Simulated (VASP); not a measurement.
Input of a VASP 6.6.1 run:

Contents of INCAR:

```
  PREC = Accurate
  ENCUT = 520
  EDIFF = 1E-7
  ISMEAR = 0
  SIGMA = 0.05
  LREAL = False
  LASPH = True
  NELM = 150
  ALGO = Normal
  ISIF = 2
  LWAVE = False
  LCHARG = False
  ISPIN = 2
  MAGMOM = 7.56 -0.03
  LORBIT = 11
  LMAXMIX = 6
  LDAU = True
  LDAUTYPE = 2
  LDAUL = 3 -1
  LDAUU = 1 0
  LDAUJ = 0 0
  LDAUPRINT = 1
  GGA = PE
  NBANDS = 23
```

File KPOINTS:

```
regular mesh
0
Gamma
  6 6 6
```

The input POSCAR:

```
GdSe
1.0
    0.0000000000      2.8855003600      2.8855003600
    2.8855003600      0.0000000000      2.8855003600
    2.8855003600      2.8855003600      0.0000000000
Gd Se
1 1
Direct
    0.5000000000      0.5000000000      0.5000000000
    0.0000000000      0.0000000000      0.0000000000
```

Potentials or basis: VASP PAW PBE potentials, release 64 (Gd, Se).

Launch:

```console
$ cat potpaw_PBE.64/Gd/POTCAR potpaw_PBE.64/Se/POTCAR > POTCAR
$ mpirun -np 1 vasp_std > vasp.out
```

(1) Estimate the net moment.

(2) What does it give for the site moments?

## Answers

(1) 6.96 μB per cell.

(2) Gd +6.74; Se -0.03 μB.

Caveat: a cell with one magnetic atom can't hold antiferromagnetic order, which such compounds often take.

Run time: the PBE+U single point behind this (2 atoms in its input) took 71 s (wall time) on one MPI rank of Intel Xeon Platinum 8488C (Sapphire Rapids). The host was shared with other jobs.
